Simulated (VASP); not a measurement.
Level of theory: PBE GGA, VASP's PBE PAW potentials (set 64) (plane waves; VASP).

VASP input:

KPOINTS:
```
Regular mesh
0
Gamma
6 6 6
```

### POSCAR
```
ZnTe
1
    0.0000000000     3.0357540000     3.0357540000
    3.0357540000     0.0000000000     3.0357540000
    3.0357540000     3.0357540000     0.0000000000
Zn Te
1 1
Direct
  0.5000000000   0.5000000000   0.5000000000
  0.2500000000   0.2500000000   0.2500000000
```

**INCAR**
```
SYSTEM = ZnTe
PREC = Accurate; ENCUT = 300; LREAL = F
LASPH = T
EDIFF = 1E-6; NELM = 100; ALGO = Normal
LMAXMIX = 4
ISMEAR = 0; SIGMA = 0.01
GGA = PE
ISIF = 2
LWAVE = F; LCHARG = F
```

POTCAR, in this order: Zn Te (PBE.64 set). Program: vasp_std.

At this cut-off the stress carries a Pulay error, which pulls relaxed volumes low. Unless said otherwise, spin-orbit coupling is left out, though it shifts the bands of the heavy elements here.

Question: Estimate the energy per atom (σ→0), pressure, band gap (on the k-mesh).

Answer: 
energy per atom (σ→0): -2.577 eV/atom
band gap (on the k-mesh): 1.32 eV
pressure: 2.66 GPa

OSZICAR:
```
...
DAV:   7    -0.515459348193E+01    0.11070E-01   -0.11477E-01   471   0.366E+00    0.153E+00
DAV:   8    -0.515453290569E+01    0.60576E-04   -0.45165E-03   530   0.667E-01    0.392E-01
DAV:   9    -0.515472314238E+01   -0.19024E-03   -0.10155E-03   456   0.311E-01    0.127E-01
DAV:  10    -0.515474547922E+01   -0.22337E-04   -0.77676E-05   504   0.818E-02    0.891E-02
DAV:  11    -0.515480044098E+01   -0.54962E-04   -0.89934E-05   446   0.619E-02    0.464E-02
DAV:  12    -0.515480149338E+01   -0.10524E-05   -0.28847E-06   476   0.205E-02    0.162E-02
DAV:  13    -0.515480173275E+01   -0.23937E-06   -0.20179E-07   288   0.413E-03
   1 F= -.51548017E+01 E0= -.51548017E+01  d E =-.210205E-11
```

The structure comes from a computed database's ZnTe entry; how it stands against other phases isn't given here. The cell was not relaxed at this level.
